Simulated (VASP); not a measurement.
# Converging a slab model of Ta(111), part 2 of 2

Wanted: the error that each setting leaves in the work function or ionisation potential of Ta(111).

VASP 6.6.1, plane waves and PAW; the level of theory is named at each step.

So far, highest filled level below the vacuum (eV): step 2 (the base run) 3.48; step 11 (a lower cutoff, ENCUT 210) 3.48; step 12 (a lower cutoff, ENCUT 280) 3.48; step 13 (another smearing width, SIGMA 0.02) 3.47; step 14 (another smearing width, SIGMA 0.4) 3.49.

## (16) Another level, functional LDA, disp none (continued)

Force by atom:

```csv
atom,x (eV/Å),y (eV/Å),z (eV/Å),size
Ta1,0.00,0.00,2.87,2.87
Ta2,0.00,0.00,0.50,0.50
Ta3,0.00,0.00,-0.90,0.90
Ta4,0.00,0.00,-0.79,0.79
Ta5,0.00,0.00,-0.58,0.58
Ta6,0.00,0.00,0.00,0.00
Ta7,0.00,0.00,0.58,0.58
Ta8,0.00,0.00,0.79,0.79
Ta9,0.00,0.00,0.90,0.90
Ta10,0.00,0.00,-0.50,0.50
Ta11,0.00,0.00,-2.87,2.87
```

Against the base run its depth below the vacuum changes by +0.28 eV.

## (17) Another level, functional PBEsol, disp none

This step: PBEsol; plane waves and PAW (Ta) (VASP 6.6.1).

File INCAR:

```
SYSTEM = Ta
PREC = Normal
ENCUT = 350
EDIFF = 1E-06
NELM = 120
ISMEAR = 1
SIGMA = 0.1
LREAL = .FALSE.
ALGO = Normal
GGA = PS
NBANDS = 38
LASPH = .TRUE.
LORBIT = 11
LWAVE = .FALSE.
LCHARG = .FALSE.
KPAR = 4
IDIPOL = 3
LDIPOL = .TRUE.
DIPOL = 0.5 0.5 0.5
LVHAR = .TRUE.
LVACPOTAV = .TRUE.
```

File POSCAR:

```
Ta
1.0
    4.6810468915      0.0000000000      0.0000000000
    2.3405234457      4.0539055243      0.0000000000
    0.0000000000      0.0000000000     27.5551469551
Ta
11
Direct
    0.6666666667      0.6666666667      0.3266177464
    0.0000000000      0.0000000000      0.3612941971
    0.3333333333      0.3333333333      0.3959706478
    0.6666666667      0.6666666667      0.4306470986
    0.0000000000      0.0000000000      0.4653235493
    0.3333333333      0.3333333333      0.5000000000
    0.6666666667      0.6666666667      0.5346764507
    0.0000000000      0.0000000000      0.5693529014
    0.3333333333      0.3333333333      0.6040293522
    0.6666666667      0.6666666667      0.6387058029
    0.0000000000      0.0000000000      0.6733822536
```

File KPOINTS:

```
Automatic mesh
0
Gamma
6 6 1
0 0 0
```

PAW data sets: Ta (PBE family, release 64).

The run is started by

```sh
> mpirun -np 4 vasp_std
```

It took 88 s on 4 MPI ranks of Intel Xeon Platinum 8488C (Sapphire Rapids), shared host; peak memory 1.2 GiB.

The PAW data sets were made with PBE, which is usual practice but a small mismatch for other functionals.

Against the base run its depth below the vacuum changes by +0.08 eV.

## (18) Another level, functional RPBE, disp none

This step: RPBE; plane waves and PAW (Ta) (VASP 6.6.1).

Edit INCAR of step 17 so:

```diff
@@ -9,3 +9,3 @@
 ALGO = Normal
-GGA = PS
+GGA = RP
 NBANDS = 38
```

POSCAR is that of step 17.

KPOINTS is that of step 17.

The run is started by

```sh
> mpirun -np 4 vasp_std
```

Elapsed: 85 s, on 4 MPI ranks; peak memory 1.2 GiB.

Against the base run its depth below the vacuum changes by -0.15 eV.

## (19) Another level, functional optB88-vdW, disp nonlocal

This step: optB88-vdW; plane waves and PAW (Ta) (VASP 6.6.1).

Edit INCAR of step 18 so:

```diff
@@ -9,5 +9,9 @@
 ALGO = Normal
-GGA = RP
+GGA = BO
+AGGAC = 0
+LUSE_VDW = .TRUE.
+PARAM1 = 0.1833333333
+PARAM2 = 0.22
+LASPH = .TRUE.
 NBANDS = 38
-LASPH = .TRUE.
 LORBIT = 11
```

POSCAR is that of step 18.

KPOINTS is that of step 18.

The run is started by

```sh
> mpirun -np 4 vasp_std
```

Run time: 7.9 min. Hardware: 4 MPI ranks; peak memory 2.7 GiB.

Against the base run its depth below the vacuum changes by +0.30 eV.

## (20) Another level, functional r2SCAN, disp none

This step: r2SCAN; plane waves and PAW (Ta) (VASP 6.6.1).

Edit INCAR of step 19 so:

```diff
@@ -9,7 +9,3 @@
 ALGO = Normal
-GGA = BO
-AGGAC = 0
-LUSE_VDW = .TRUE.
-PARAM1 = 0.1833333333
-PARAM2 = 0.22
+METAGGA = R2SCAN
 LASPH = .TRUE.
```

POSCAR is that of step 19.

KPOINTS is that of step 19.

The run is started by

```sh
> mpirun -np 4 vasp_std
```

The job ended after 3.2 min (4 MPI ranks; peak memory 1.2 GiB; 13 min of CPU time).

Against the base run its depth below the vacuum changes by -0.04 eV.

## (21) Side by side

Times are for 4 MPI ranks of Intel Xeon Platinum 8488C (Sapphire Rapids), shared host. The series side by side:

```csv
no.,functional,highest filled level below the vacuum (eV),time,memory (GiB)
1,LDA,3.753,73 s,1
2,PBEsol,3.551,88 s,1.2
3,RPBE,3.329,85 s,1.2
4,optB88-vdW,3.776,7.9 min,2.7
5,r2SCAN,3.440,3.2 min,1.2
```

## (22) All runs together

This step: slab, study of settings, base PBE; plane waves and PAW (VASP 6.6.1).

No new run; the numbers come from the runs before.

This step gave:

```yaml
highest_filled_level_below_the_vacuum: 3.476 eV
```

Energies of other functionals are not comparable and are left out. All runs:

```csv
change from the base run,level below the vacuum (eV),shift (eV),energy change (meV/atom),core seconds
base,3.476,0,0,392
mesh 3 x 3,3.512,0.037,5.7,172
mesh 3 x 3,3.512,0.037,5.7,176
mesh 9 x 9,3.433,-0.043,-3.2,456
vacuum 5 A,-,-,-14.7,120
vacuum 8 A,-,-,-0.2,156
vacuum 24 A,3.475,-0.001,0,432
cutoff 210 eV,3.484,0.008,-3.4,180
cutoff 280 eV,3.475,0,2.3,224
smearing 0.02 eV,3.473,-0.002,0.2,304
smearing 0.4 eV,3.493,0.017,-3,304
LDA,3.753,0.278,-,292
PBEsol,3.551,0.075,-,352
RPBE,3.329,-0.147,-,340
optB88-vdW,3.776,0.301,-,1900
r2SCAN,3.44,-0.036,-,776
```

## (23) Summary of results

```
highest filled level below the vacuum : 3.48 eV
```

In words: The base run puts the highest filled level 3.48 eV below the vacuum at the upper face. Among the meshes tried the largest shift is -0.04 eV (mesh 9 x 9, at 1.2 times the cost). The vacuum widths shift it by about 0.01 eV or less. The lower cutoffs shift it by about 0.01 eV or less. Among the smearing widths the largest shift is 0.02 eV (smearing 0.4 eV, at 0.78 times the cost). With vacuum 5 A and vacuum 8 A no flat vacuum forms, so no level is given there, and the line on vacuum widths holds for the others alone. The densest mesh still moves the level by -0.04 eV, so the base mesh is converged no better than that. The functionals span 0.45 eV, from RPBE to optB88-vdW. Where the program printed no vacuum level, the number is read from the planar average about a third of the way across the gap. The program warns that it found no field-free region at its default tolerance, also in runs whose level could not be checked against a flat part of the potential; that adds doubt to those levels. The thickness of the slab was not varied, and the small cell can't reconstruct. Costs come from a shared host, and the base run also writes a finer density of states, so small ratios mean little. All runs hold the atoms as cut and share one family of PAW data sets, so relaxation and each functional's own lattice are left out.

[Lines on the potential files, build, host, timing and source positions are cut from VASP's logs without a mark.]

[Logs are printed without paths, hosts, clocks, repeated set-up lines and the standing remarks that a program may print on its own settings, such as how far it seeks lower states.]

[Hosts, paths, dates, database ids (printed as entryN), source tags and the programs' standing remarks are cut or masked in the printed files.]

[Runs that stopped without an error message from VASP are left out.]

[In band tables of VASP the shares of atoms and orbitals are scaled to a sum of 1 inside the atoms' spheres.]
